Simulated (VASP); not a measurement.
# Ba3Ge8O19 in VASP: single point with PBE

Aim: the single point of Ba3Ge8O19 with PBE.

All numbers are computed with VASP 6.6.1; they aren't measurements. Logs are shortened: lines on timing, memory, paths and dates and some standing lists are left out, and cuts for length are marked.

## 1. The cell of the first run

The cell holds a disordered packing, 30 atoms: a = 7.901 Å, b = 8.082 Å, c = 7.421 Å, α = 92.36°, β = 94.22°, γ = 94.64°.

## 2. Single point, PBE

INCAR

```
ALGO     = Normal         # electronic algorithm
EDIFF    = 1E-6           # SCF threshold, eV
ENCUT    = 520            # plane-wave cutoff, eV
GGA      = PE             # functional
ISIF     = 2              # what is computed and relaxed
ISMEAR   = -1             # smearing method
ISYM     = 0            
LASPH    = T              # aspherical terms in the spheres
LCHARG   = T              # write CHGCAR
LELF     = T              # ELF
LREAL    = Auto         
LVHAR    = T            
LWAVE    = F              # write WAVECAR
NBANDS   = 149            # bands
NELM     = 60             # most SCF steps
PREC     = Accurate       # precision mode
SIGMA    = 0.05           # smearing width, eV
```

KPOINTS

```
k-points
0
Gamma
  2 2 2
```

POSCAR

```
Ba3Ge8O19
1.0
    7.8888447408     -0.3263763316     -0.2856262340
   -0.3263763316      8.0740950812     -0.1653427217
   -0.2856262340     -0.1653427217      7.4141112264
Ge Ba O
8 3 19
Direct
    0.5188140144      0.2081244187      0.3835836137
    0.2426675895      0.2303821539      0.1180247637
    0.8731393083      0.7629384819      0.6154805493
    0.7197205156      0.4258743645      0.7961564449
    0.5769500758      0.8376319339      0.3323929616
    0.4238548663      0.5880200524      0.0281718402
    0.9812152765      0.1416488970      0.7706656819
    0.9367234367      0.2881861726      0.3378807140
    0.0079129622      0.7718218160      0.1438367557
    0.2504792327      0.5488052196      0.5728744770
    0.5349638657      1.0096236395      0.8597877812
    0.3703051273      0.7249450048      0.8644999890
    0.8574917761      0.9425691413      0.7681493011
    0.8359298744      0.2616597337      0.8863096168
    0.0496503089      0.8036697322      0.4992491306
    0.0134804796      0.2463401196      0.5698363224
    1.0036572662      0.4921262012      0.3104716220
    0.4153516567      0.1002635365      0.1543202421
    0.6635536516      0.7162554066      0.5114115053
    0.2571992261      0.4236676778     -0.0008293704
    0.6224373293      0.4995491430      0.9921171943
    0.3990384423      0.6911723862      0.2483093064
    0.5145303835      0.0036386642      0.4803568805
    0.3455880662      0.3343024812      0.3452670669
    0.7172910019      0.2423998006      0.2908977641
    0.0443520901      0.1470741221      0.2024735050
    0.7054498924      0.8697821213      0.1582293876
    0.1769240452      0.1125521256      0.8874473664
    0.5653450592      0.3317272737      0.6303603921
    0.8847671792      0.5890041785      0.7628891945
```

Potentials or basis: VASP PAW PBE potentials, release 64 (Ge_d, Ba_sv, O).

Launch:

```bash
$ cat potpaw_PBE.64/Ge_d/POTCAR potpaw_PBE.64/Ba_sv/POTCAR potpaw_PBE.64/O/POTCAR > POTCAR
$ mpirun -np 1 vasp_std > vasp.out
```

OUTCAR:

```text
EDIFF = 1E-6
   ENCUT = 520
   GGA = PE
   ISIF = 2
   ISMEAR = -1
   ISYM = 0
   LASPH = T
   LREAL = Auto
   NELM = 60
   PREC = Accurate

 ion  position               nearest neighbor table
   1  0.519  0.208  0.384-  25 1.76  24 1.79  23 1.83  18 1.97  29 2.04   2 2.85
   2  0.243  0.230  0.118-  18 1.80  26 1.82  20 1.83  28 1.94  24 1.94   1 2.85  11 3.64
   3  0.873  0.763  0.615-  15 1.71  19 1.78  30 1.82  13 1.82  10 3.59   9 3.73
   4  0.720  0.426  0.796-  29 1.77  21 1.80  14 1.80  30 1.82  11 3.62
   5  0.577  0.838  0.332-  27 1.72  19 1.81  22 1.82  23 1.82  11 3.83
   6  0.424  0.588  0.028-  12 1.73  20 1.79  21 1.81  22 1.83  10 3.54  11 3.74
   7  0.981  0.142  0.771-  28 1.75  16 1.77  14 1.80  13 1.81  11 3.71
   8  0.937  0.288  0.338-  17 1.71  25 1.75  26 1.80  16 1.84  10 3.44
   9  0.008  0.772  0.144-  27 2.59  17 2.62  15 2.63  26 3.03  30 3.18  22 3.25  13 3.34   3 3.73
                            10 4.15  11 4.74
  10  0.250  0.549  0.573-  24 2.57  12 2.61  17 2.65  15 2.75  16 2.95  22 2.99  29 3.17  30 3.34
                             8 3.44   6 3.54   3 3.59   9 4.15  11 4.55
  11  0.535  0.010  0.860-  18 2.55  12 2.55  13 2.77  23 2.81  27 2.83  14 2.99  28 3.03  29 3.17
                             4 3.62   2 3.64   7 3.71   6 3.74   5 3.83  10 4.55   9 4.74
  12  0.370  0.725  0.864-   6 1.73  11 2.55  10 2.61
  13  0.857  0.943  0.768-   7 1.81   3 1.82  11 2.77   9 3.34
  14  0.836  0.262  0.886-   4 1.80   7 1.80  11 2.99
  15  0.050  0.804  0.499-   3 1.71   9 2.63  10 2.75
  16  0.013  0.246  0.570-   7 1.77   8 1.84  10 2.95
  17  0.004  0.492  0.310-   8 1.71   9 2.62  10 2.65
  18  0.415  0.100  0.154-   2 1.80   1 1.97  11 2.55
  19  0.664  0.716  0.511-   3 1.78   5 1.81
  20  0.257  0.424  0.999-   6 1.79   2 1.83
  21  0.622  0.500  0.992-   4 1.80   6 1.81
  22  0.399  0.691  0.248-   5 1.82   6 1.83  10 2.99   9 3.25
  23  0.515  0.004  0.480-   5 1.82   1 1.83  11 2.81
  24  0.346  0.334  0.345-   1 1.79   2 1.94  10 2.57
  25  0.717  0.242  0.291-   8 1.75   1 1.76
  26  0.044  0.147  0.202-   8 1.80   2 1.82   9 3.03
  27  0.705  0.870  0.158-   5 1.72   9 2.59  11 2.83
  28  0.177  0.113  0.887-   7 1.75   2 1.94  11 3.03
  29  0.565  0.332  0.630-   4 1.77   1 2.04  11 3.17  10 3.17
  30  0.885  0.589  0.763-   4 1.82   3 1.82   9 3.18  10 3.34

IMPORTANT INFORMATION: All symmetrisations will be switched off!
NOSYMM: (Re-)initialisation of all symmetry stuff for point group C_1.

----------------------------------------------------------------------------------------

                                     Primitive cell

  volume of cell :     470.5489

  direct lattice vectors                    reciprocal lattice vectors
     7.888844741 -0.326376332 -0.285626234     0.127159780  0.005242848  0.005015711
    -0.326376332  8.074095081 -0.165342722     0.005242848  0.124125641  0.002970115
    -0.285626234 -0.165342722  7.414111226     0.005015711  0.002970115  0.135137399

  length of vectors
     7.900757888  8.082380287  7.421453081     0.127366614  0.124271814  0.135263060

  position of ions in fractional coordinates (direct lattice)
     0.518814014  0.208124419  0.383583614
     0.242667590  0.230382154  0.118024764
     0.873139308  0.762938482  0.615480549
     0.719720516  0.425874364  0.796156445
     0.576950076  0.837631934  0.332392962
     0.423854866  0.588020052  0.028171840
[... 22 lines left out ...]
     0.565345059  0.331727274  0.630360392
     0.884767179  0.589004178  0.762889194

  ion indices of the primitive-cell ions
   primitive index   ion index
                 1           1
                 2           2
                 3           3
                 4           4
                 5           5
                 6           6
[... 22 lines left out ...]
                29          29
                30          30

----------------------------------------------------------------------------------------

 KPOINTS: k-points

Automatic generation of k-mesh.
 Grid dimensions read from file:
 generate k-points for:    2    2    2

 Generating k-lattice:

  Cartesian coordinates                     Fractional coordinates (reciprocal lattice)
     0.063579890  0.002621424  0.002507855     0.500000000 -0.000000000 -0.000000000
     0.002621424  0.062062821  0.001485058    -0.000000000  0.500000000  0.000000000
     0.002507855  0.001485058  0.067568699     0.000000000  0.000000000  0.500000000

  Length of vectors
     0.063683307  0.062135907  0.067631530

  Shift w.r.t. Gamma in fractional coordinates (k-lattice)
     0.000000000  0.000000000  0.000000000

 Subroutine IBZKPT returns following result:
 ===========================================

 Found      8 irreducible k-points:

 Following reciprocal coordinates:
            Coordinates               Weight
  0.000000  0.000000  0.000000      1.000000
  0.500000 -0.000000  0.000000      1.000000
 -0.000000  0.500000  0.000000      1.000000
  0.500000  0.500000  0.000000      1.000000
  0.000000 -0.000000  0.500000      1.000000
  0.500000  0.000000  0.500000      1.000000
  0.000000  0.500000  0.500000      1.000000
  0.500000  0.500000  0.500000      1.000000
   k-points           NKPTS =      8   k-points in BZ     NKDIM =      8   number of bands    NBANDS=    149
   number of dos      NEDOS =    301   number of ions     NIONS =     30
   total plane-waves  NPLWV = 201600
   dimension x,y,z NGX =    60 NGY =   60 NGZ =   56
   dimension x,y,z NGXF=   120 NGYF=  120 NGZF=  112
   ions per type =               8   3  19
   NGX,Y,Z   is equivalent  to a cutoff of  12.63, 12.34, 12.54 a.u.
   NGXF,Y,Z  is equivalent  to a cutoff of  25.25, 24.68, 25.09 a.u.
 SYSTEM =  unknown system
   PREC   = accura    normal or accurate (medium, high low for compatibility)
   ISTART =      0    job   : 0-new  1-cont  2-samecut
   ICHARG =      2    charge: 1-file 2-atom 10-const
   ISPIN  =      1    spin polarized calculation?
   LNONCOLLINEAR =      F non collinear calculations
   LSORBIT =      F    spin-orbit coupling
   LASPH  =      T    aspherical Exc in radial PAW
   ENCUT  =  520.0 eV  38.22 Ry    6.18 a.u.  14.69 15.03 13.80*2*pi/ulx,y,z
   NELM   =     60;   NELMIN=  2; NELMDL= -5     # of ELM steps
   EDIFF  = 0.1E-05   stopping-criterion for ELM
   LREAL  =      T    real-space projection
   EDIFFG = 0.1E-04   stopping-criterion for IOM
   NSW    =      0    number of steps for IOM
   IBRION =     -1    ionic relax: 0-MD 1-quasi-New 2-CG
   NFREE  =      0    steps in history (QN), initial steepest desc. (CG)
   ISIF   =      2    stress and relaxation
   ISYM   =      0    0-nonsym 1-usesym 2-fastsym
   POTIM  = 0.5000    time-step for ionic-motion
   TEBEG  =    0.0;   TEEND  =   0.0 temperature during run
   PSTRESS=    0.0 pullay stress
   NELECT =     256.0000    total number of electrons
   NUPDOWN=      -1.0000    fix difference up-down
   EMIN   =  10.00;   EMAX   =-10.00  energy-range for DOS
   EFERMI =   0.00;   METHOD = LEGACY
   ISMEAR =    -1;   SIGMA  =   0.05  broadening in eV -4-tet -1-fermi 0-gaus
   EFERMI_NEDOS =   21; number of points for ismear=-14 and -15
   IALGO  =     38    algorithm
   IMIX   =      4    mixing-type and parameters
     AMIX     =   0.40;   BMIX     =  1.00
     AMIX_MAG =   1.60;   BMIX_MAG =  1.00
  volume/ion in A,a.u.               =      15.68       105.85
  Fermi-wavevector in a.u.,A,eV,Ry     =   1.336452  2.525527 24.301403  1.786103
  Thomas-Fermi vector in A             =   2.465077
   LORBIT       =      0    0 simple, 1 ext, 2 COOP (PROOUT), +10 PAW based schemes
   GGA     = PE    functional components
   LHFCALC =     F    Hartree Fock is set to
   AEXX    =    0.0000 exact exchange contribution
   IVDW    =     0    specifies the selected vdW correction
   LEPSILON=     F    determine dielectric tensor
   LRPA    =     F    only Hartree local field effects (RPA)
 non-spin polarized calculation
  energy-cutoff  :      520.00
  volume of cell :      470.55
 maximum number of plane-waves:     12696
 NGX is ok and might be reduce to    60
   NGX = 29   NGY = 31   NGZ = 27

 number of electron     256.0000009 magnetization

 Free energy of the ion-electron system (eV)
  ---------------------------------------------------
  ext. energy  EPLUGINS =         0.00000000
  ---------------------------------------------------
  free energy    TOTEN  =      -193.37319637 eV

  energy without entropy =     -193.37319637  energy(sigma->0) =     -193.37319637

 E-fermi :   2.5791     XC(G=0):  -9.4484

 val. band max:        1.3169024756   @ k =   0.5000   0.5000   0.5000
 cond. band min:       3.7119625673   @ k =   0.0000   0.0000   0.0000
 fundamental gap:      2.3950600916
 Fermi energy:         2.5790591361

 k-point     1 :       0.0000    0.0000    0.0000
  band No.  band energies     occupation
      1     -23.9489      2.00000
      2     -23.4950      2.00000
      3     -23.4664      2.00000
      4     -22.9745      2.00000
      5     -22.9183      2.00000
      6     -22.8521      2.00000
[... 132 lines left out ...]
    139       7.8518      0.00000
    140       7.9308      0.00000

 k-point     2 :       0.5000   -0.0000    0.0000
  band No.  band energies     occupation
      1     -23.9489      2.00000
      2     -23.4951      2.00000
      3     -23.4663      2.00000
      4     -22.9746      2.00000
      5     -22.9183      2.00000
      6     -22.8520      2.00000
[... 990 lines left out ...]
    139       7.7932      0.00000
    140       7.9176      0.00000
 [bands above 140 left out]

------------------------ aborting loop because EDIFF is reached ----------------------------------------

  FORCE on cell =-STRESS in cart. coord.  units (eV):
  Direction    XX          YY          ZZ          XY          YZ          ZX
  --------------------------------------------------------------------------------------
  -------------------------------------------------------------------------------------
  Total        0.6350335      0.6366476      0.8895031     -0.1894145      0.2408038      0.0876359
  in kB        2.1622324      2.1677285      3.0286789     -0.6449394      0.8199154      0.2983925
  external PRESSURE =       2.4528799 kB  Pullay stress =       0.0000000 kB

 VOLUME and BASIS-vectors are now :
 -----------------------------------------------------------------------------
  energy-cutoff  :      520.00
  volume of cell :      470.55
      direct lattice vectors                 reciprocal lattice vectors
     7.888844741 -0.326376332 -0.285626234     0.127159780  0.005242848  0.005015711
    -0.326376332  8.074095081 -0.165342722     0.005242848  0.124125641  0.002970115
    -0.285626234 -0.165342722  7.414111226     0.005015711  0.002970115  0.135137399

 POSITION                                       TOTAL-FORCE (eV/Angst)
 -----------------------------------------------------------------------------------
      3.91535      1.44766      2.66133         0.019265      0.013645     -0.037535
      1.80546      1.76141      0.76764        -0.003950     -0.008267     -0.010846
      6.46326      5.77330      4.18770         0.024754      0.023001     -0.015731
      5.31136      3.07201      5.62681         0.015818      0.011835      0.037279
      4.18315      6.51986      2.16111         0.009957      0.024776     -0.029003
      3.14376      4.60474     -0.00942        -0.032295      0.023554     -0.049768
[... 22 lines left out ...]
      4.17160      2.38966      4.45724         0.013146     -0.005639     -0.012235
      6.56965      4.34077      5.30605        -0.027810     -0.002800     -0.011560
 -----------------------------------------------------------------------------------
    total drift:                                0.006540     -0.000451      0.004432

  FREE ENERGIE OF THE ION-ELECTRON SYSTEM (eV)
  ---------------------------------------------------
  free  energy   TOTEN  =      -193.3731963686 eV

  energy  without entropy=     -193.3731963686  energy(sigma->0) =     -193.37319637
```

Wall time 17 min (1 thread of Intel Xeon Platinum 8375C at 2.90GHz (Ice Lake), shared host); peak memory 0.68 GiB.

What came out:

* Free energy: -193.3732 eV
* Pressure: 0.2 GPa
* Largest force: 0.200 eV/Å
* Band gap on the k mesh: 2.40 eV (least direct gap 2.41 eV)

Forces on the atoms (eV/Å):
```
Ge   0.019  0.014 -0.038
Ge  -0.004 -0.008 -0.011
Ge   0.025  0.023 -0.016
Ge   0.016  0.012  0.037
Ge   0.010  0.025 -0.029
Ge  -0.032  0.024 -0.050
Ge   0.017 -0.007 -0.010
Ge  -0.027  0.016 -0.038
Ba   0.117  0.036 -0.159
Ba   0.047 -0.011  0.055
Ba   0.040  0.073 -0.074
O   -0.013 -0.086  0.136
O    0.053  0.004 -0.028
O    0.011  0.026 -0.030
O   -0.065  0.034  0.112
O   -0.028 -0.018  0.023
O   -0.090 -0.133 -0.012
O   -0.060  0.030  0.106
O    0.003  0.005  0.003
O    0.019  0.004  0.011
O    0.005 -0.012 -0.024
O    0.012  0.002  0.013
O    0.007 -0.028 -0.026
O    0.044 -0.056 -0.045
O    0.028  0.008  0.050
O   -0.009  0.010  0.012
O   -0.113  0.014  0.057
O   -0.016  0.008 -0.005
O    0.013 -0.006 -0.012
O   -0.028 -0.003 -0.012
```

Stress tensor (GPa, compression positive):
```
 0.22 -0.06  0.03
-0.06  0.22  0.08
 0.03  0.08  0.30
```

Caveat: the k points lie up to 0.42 Å⁻¹ apart; spin-orbit coupling is left out, which moves the levels of the heavy elements.
